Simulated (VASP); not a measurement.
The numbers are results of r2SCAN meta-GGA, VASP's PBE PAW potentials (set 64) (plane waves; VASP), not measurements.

Input for VASP

**INCAR**
```
ALGO = Normal
EDIFF = 1E-6
EDIFFG = -0.01
ENCUT = 400
IBRION = 2
ISIF = 3
ISMEAR = 1
LASPH = .TRUE.
LCHARG = .FALSE.
LMAXMIX = 4
LMIXTAU = .TRUE.
LREAL = .FALSE.
LWAVE = .FALSE.
METAGGA = R2SCAN
NELM = 100
NSW = 60
PREC = Accurate
SIGMA = 0.1
SYSTEM = InBi
```

### POSCAR
```
InBi
1
    0.0000000000     3.3835400000     3.3835400000
    3.3835400000     0.0000000000     3.3835400000
    3.3835400000     3.3835400000     0.0000000000
In Bi
1 1
Direct
  0.0000000000   0.0000000000   0.0000000000
  0.2500000000   0.2500000000   0.2500000000
```

### KPOINTS
```
Automatic mesh
0
Gamma
9 9 9
0 0 0
```

POTCAR, in this order: In_d Bi_d (PBE.64 set). Program: vasp_std.

What VASP printed:

### OSZICAR
```
       N       E                     dE             d eps       ncg     rms          rms(c)
DAV:   1     0.157520903410E+03    0.15752E+03   -0.13154E+04  1270   0.158E+03
DAV:   2    -0.681254432069E+02   -0.22565E+03   -0.22307E+03  1264   0.400E+02
DAV:   3    -0.865542092413E+02   -0.18429E+02   -0.18368E+02  1558   0.145E+02
DAV:   4    -0.871668700501E+02   -0.61266E+00   -0.61224E+00  1450   0.297E+01
DAV:   5    -0.872082997600E+02   -0.41430E-01   -0.41428E-01  1888   0.612E+00    0.435E+00
DAV:   6    -0.819011270141E+02    0.53072E+01   -0.25950E+00  1350   0.324E+01    0.205E+00
DAV:   7    -0.808445054091E+02    0.10566E+01   -0.46728E-01  1312   0.898E+00    0.937E-01
DAV:   8    -0.813928444131E+02   -0.54834E+00   -0.36664E-01  1276   0.491E+00    0.866E-01
DAV:   9    -0.812802191647E+02    0.11263E+00   -0.12121E-02  1382   0.106E+00    0.846E-01
DAV:  10    -0.812723623947E+02    0.78568E-02   -0.84437E-04  1920   0.188E-01    0.994E-01
DAV:  11    -0.812635077387E+02    0.88547E-02   -0.57019E-04  1276   0.287E-01    0.912E-01
DAV:  12    -0.812316091643E+02    0.31899E-01   -0.31300E-02  1264   0.159E+00    0.506E-01
DAV:  13    -0.812325924126E+02   -0.98325E-03   -0.77894E-04  1468   0.234E-01    0.570E-01
DAV:  14    -0.812326038966E+02   -0.11484E-04   -0.66669E-05  1588   0.799E-02    0.583E-01
DAV:  15    -0.812432883436E+02   -0.10684E-01   -0.25381E-03  1264   0.455E-01    0.282E-01
DAV:  16    -0.812442943827E+02   -0.10060E-02   -0.45774E-04  1366   0.299E-01    0.252E-01
DAV:  17    -0.812444443989E+02   -0.15002E-03   -0.18828E-04  1288   0.125E-01    0.220E-01
DAV:  18    -0.812453035894E+02   -0.85919E-03   -0.50789E-04  1260   0.213E-01    0.169E-01
DAV:  19    -0.812453356747E+02   -0.32085E-04   -0.39894E-05  1334   0.767E-02    0.172E-01
DAV:  20    -0.812453483298E+02   -0.12655E-04   -0.69611E-05  1356   0.108E-01    0.165E-01
DAV:  21    -0.812453513141E+02   -0.29843E-05   -0.31576E-05  1324   0.648E-02    0.166E-01
DAV:  22    -0.812453514851E+02   -0.17098E-06   -0.16832E-06  1096   0.118E-02
   1 F= -.81245351E+02 E0= -.81245432E+02  d E =-.812454E+02
       N       E                     dE             d eps       ncg     rms          rms(c)
DAV:   1    -0.812730281591E+02   -0.27677E-01   -0.75080E-01  1392   0.156E+01    0.103E+00
DAV:   2    -0.812493193714E+02    0.23709E-01   -0.49392E-02  1420   0.426E+00    0.382E-01
DAV:   3    -0.812448147751E+02    0.45046E-02   -0.14552E-02  1628   0.210E+00    0.159E-01
DAV:   4    -0.812455451264E+02   -0.73035E-03   -0.83557E-04  1260   0.267E-01    0.112E-01
DAV:   5    -0.812448199285E+02    0.72520E-03   -0.50503E-04  1268   0.201E-01    0.251E-02
DAV:   6    -0.812453878295E+02   -0.56790E-03   -0.90427E-04  1268   0.321E-01    0.208E-02
DAV:   7    -0.812455006635E+02   -0.11283E-03   -0.29366E-05  1276   0.508E-02    0.141E-02
DAV:   8    -0.812455582406E+02   -0.57577E-04   -0.17962E-05  1268   0.371E-02    0.287E-03
DAV:   9    -0.812455747350E+02   -0.16494E-04   -0.16576E-05  1260   0.487E-02    0.344E-03
DAV:  10    -0.812455752949E+02   -0.55996E-06   -0.40982E-07  1036   0.601E-03
   2 F= -.81245575E+02 E0= -.81245644E+02  d E =-.223810E-03
       N       E                     dE             d eps       ncg     rms          rms(c)
DAV:   1    -0.812497349867E+02   -0.41603E-02   -0.11440E-01  1392   0.618E+00    0.369E-01
DAV:   2    -0.812462514219E+02    0.34836E-02   -0.72264E-03  1428   0.162E+00    0.139E-01
DAV:   3    -0.812455795272E+02    0.67189E-03   -0.22122E-03  1628   0.818E-01    0.715E-02
DAV:   4    -0.812456689525E+02   -0.89425E-04   -0.12560E-04  1260   0.104E-01    0.504E-02
DAV:   5    -0.812455457808E+02    0.12317E-03   -0.87797E-05  1268   0.856E-02    0.894E-03
DAV:   6    -0.812456294565E+02   -0.83676E-04   -0.14776E-04  1268   0.131E-01    0.813E-03
DAV:   7    -0.812456524617E+02   -0.23005E-04   -0.53390E-06  1212   0.221E-02    0.567E-03
DAV:   8    -0.812456607766E+02   -0.83148E-05   -0.26737E-06   988   0.144E-02    0.953E-04
DAV:   9    -0.812456627865E+02   -0.20099E-05   -0.23228E-06   980   0.179E-02    0.131E-03
DAV:  10    -0.812456630122E+02   -0.22568E-06   -0.14561E-07   638   0.588E-03
   3 F= -.81245663E+02 E0= -.81245736E+02  d E =-.311527E-03
```

File OUTCAR:
```
------------------------ aborting loop because EDIFF is reached ----------------------------------------
  FORCE on cell =-STRESS in cart. coord.  units (eV):
  Direction    XX          YY          ZZ          XY          YZ          ZX
  --------------------------------------------------------------------------------------
  Total       -0.0071554     -0.0071554     -0.0071554     -0.0000000      0.0000000      0.0000000
  in kB       -0.1488037     -0.1488037     -0.1488037     -0.0000000      0.0000000      0.0000000
  external PRESSURE =      -0.1488037 kB  Pullay stress =       0.0000000 kB
  volume of cell :       77.04
      direct lattice vectors                 reciprocal lattice vectors
    -0.000000000  3.377271424  3.377271424    -0.148048509  0.148048509  0.148048509
     3.377271424 -0.000000000  3.377271424     0.148048509 -0.148048509  0.148048509
     3.377271424  3.377271424 -0.000000000     0.148048509  0.148048509 -0.148048509
 POSITION                                       TOTAL-FORCE (eV/Angst)
 -----------------------------------------------------------------------------------
      0.00000      0.00000      0.00000         0.000000      0.000000      0.000000
      1.68864      1.68864      1.68864        -0.000000     -0.000000     -0.000000
 -----------------------------------------------------------------------------------
    total drift:                                0.000004      0.000004      0.000004
  FREE ENERGIE OF THE ION-ELECTRON SYSTEM (eV)
  ---------------------------------------------------
  free  energy   TOTEN  =       -81.2456630122 eV

  energy  without entropy=      -81.2458817555  energy(sigma->0) =      -81.24573593

 reached required accuracy - stopping structural energy minimisation
```
(Selected blocks of OUTCAR. The band maximum and minimum listed further down don't make a gap: the threefold level at Γ is partly filled, so this run is gapless, and the two values only come from neighbouring points of the k-mesh.)

### CONTCAR
```
InBi
   1.00000000000000
    -0.0000000000000000    3.3772714244346873    3.3772714244346873
     3.3772714244346873   -0.0000000000000000    3.3772714244346873
     3.3772714244346873    3.3772714244346873   -0.0000000000000000
  In              Bi
     1     1
Direct
     0.0000000000000000    0.0000000000000000    0.0000000000000000
     0.2500000000000000    0.2500000000000000    0.2500000000000000
```

OUTCAR:
```
 val. band max:        4.2294118703   @ k =   0.1111   0.0000   0.0000

 cond. band min:       4.3899341846   @ k =   0.0000   0.0000   0.0000


 Fermi energy:         4.3883861089

 k-point     1 :       0.0000    0.0000    0.0000
  band No.  band energies     occupation
      1     -18.6425      2.00000
      2     -18.6425      2.00000
      3     -18.6425      2.00000
      4     -18.6093      2.00000
      5     -18.6093      2.00000
      6     -10.7800      2.00000
      7     -10.7800      2.00000
      8     -10.7800      2.00000
      9     -10.7076      2.00000
     10     -10.7076      2.00000
     11      -7.6085      2.00000
     12       2.7831      2.00000
     13       4.3899      0.97380
     14       4.3899      0.97367
     15       4.3899      0.97367
     16       7.4871      0.00000
     17       7.4871      0.00000
     18       7.4871      0.00000

 k-point     2 :       0.1111    0.0000    0.0000
  band No.  band energies     occupation
      1     -18.6425      2.00000
      2     -18.6422      2.00000
      3     -18.6422      2.00000
      4     -18.6091      2.00000
      5     -18.6091      2.00000
      6     -10.7885      2.00000
      7     -10.7779      2.00000
      8     -10.7779      2.00000
      9     -10.7080      2.00000
     10     -10.7080      2.00000
     11      -7.5174      2.00000
     12       1.9588      2.00000
     13       4.2294      2.04707
     14       4.2294      2.04708
     15       4.7585     -0.00000
     16       7.6603      0.00000
     17       7.7094      0.00000
     18       7.7094      0.00000

 k-point     3 :       0.2222    0.0000    0.0000
  band No.  band energies     occupation
      1     -18.6423      2.00000
      2     -18.6414      2.00000
      3     -18.6414      2.00000
      4     -18.6085      2.00000
      5     -18.6085      2.00000
      6     -10.8093      2.00000
      7     -10.7727      2.00000
      8     -10.7726      2.00000
      9     -10.7088      2.00000
...
```

Unless said otherwise, spin-orbit coupling is left out, though it shifts the bands of the heavy elements here.

The structure comes from a computed database's InBi entry (F-43m); this zincblende cell is hypothetical, as real InBi is tetragonal (PbO type). This run relaxes it. Symmetry was kept, so distortions that lower it aren't found.
